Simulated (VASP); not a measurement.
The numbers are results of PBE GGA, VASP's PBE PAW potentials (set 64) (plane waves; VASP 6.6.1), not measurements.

A VASP calculation is set up with these files.

**INCAR**
```
SYSTEM = Cu3Au
PREC = Accurate
ENCUT = 480
EDIFF = 1E-7
NELM = 100
ALGO = Normal
LREAL = .FALSE.
LASPH = .TRUE.
ISMEAR = 1
SIGMA = 0.1
GGA = PE
LMAXMIX = 6
LWAVE = .FALSE.
LCHARG = .FALSE.
ISIF = 2
```

**POSCAR**
```
Cu3Au
1
    3.7019467512     0.0000000000     0.0000000000
    0.0000000000     3.7019467512     0.0000000000
    0.0000000000     0.0000000000     3.7019467512
Cu Au
3 1
Direct
  0.0000000000   0.5000000000   0.5000000000
  0.5000000000   0.0000000000   0.5000000000
  0.5000000000   0.5000000000   0.0000000000
  0.0000000000   0.0000000000   0.0000000000
```

**KPOINTS**
```
Automatic
0
gamma
 8 8 8
0 0 0
```

POTCAR, in this order: Cu Au (PBE.64 set). Program: vasp_std.

Unless said otherwise, spin-orbit coupling is left out, though it shifts the bands of the heavy elements here.

**Question.** What does the run give for the energy per atom (σ→0), pressure, band gap (on the k-mesh)?

**Answer.** 
```json
{
 "energy per atom (σ→0)": "-3.616 eV/atom",
 "band gap (on the k-mesh)": "none (metal, semimetal or under 0.01 eV)",
 "pressure": "10.91 GPa"
}
```

OSZICAR:
```
...
DAV:  10    -0.144634620229E+02    0.27081E-01   -0.13296E-01  2956   0.973E+00    0.174E-01
DAV:  11    -0.144643236274E+02   -0.86160E-03   -0.11557E-02  2582   0.120E+00    0.216E-01
DAV:  12    -0.144641631226E+02    0.16050E-03   -0.36139E-04  2742   0.247E-01    0.709E-02
DAV:  13    -0.144641357971E+02    0.27326E-04   -0.17159E-04  2742   0.150E-01    0.103E-02
DAV:  14    -0.144641355571E+02    0.24000E-06   -0.11725E-05  2006   0.397E-02    0.578E-03
DAV:  15    -0.144641356648E+02   -0.10772E-06   -0.17876E-07  1340   0.580E-03    0.216E-03
DAV:  16    -0.144641355735E+02    0.91261E-07   -0.19092E-07  1056   0.142E-02
   1 F= -.14464136E+02 E0= -.14463303E+02  d E =-.249861E-02
```

The compound is Cu3Au in the L1_2 structure. This cell was strained or had an atom moved on purpose.
